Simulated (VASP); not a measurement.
A convergence study with VASP on V (space group Im-3m): a few settings are varied, all else stays as given below, so the limit is that of these other settings.

```
CELL_PARAMETERS angstrom
     -1.50743     1.50743     1.50743
      1.50743    -1.50743     1.50743
      1.50743     1.50743    -1.50743
ATOMIC_POSITIONS crystal
  V  0.00000 0.00000 0.00000
```

All values below come from PBE GGA, VASP's PBE PAW potentials (set 64) (plane waves; VASP 6.6.1). The last row used: 300 eV cut-off, 15×15×15 Γ-centred mesh, Gaussian smearing of 0.10 eV, potentials V_sv.

```csv
setting,pressure (GPa),irreducible k-points
NBANDS = 7,-3.65,120
NBANDS = 8,-3.66,120
NBANDS = 9,-3.66,120
NBANDS = 10,-3.66,120
NBANDS = 11,-3.66,120
NBANDS = 13,-3.66,120
NBANDS = 17,-3.66,120
NBANDS = 23,-3.63,120
NBANDS = 39,-3.67,120
```

VASP warned of too few bands at NBANDS = 7. Bands far above the Fermi level are empty and add nothing to the pressure, so the scatter of a few hundredths of a GPa at NBANDS = 23 and 39 is numerical noise, not a trend.

Left out are rungs that failed or repeat a setting and relaxations that didn't move; long series are thinned to 24 rows.

The structure is a typed V crystal (space group no. 229). The cell was not relaxed at this level. The run is not spin-polarised, so no magnetic state was tried.
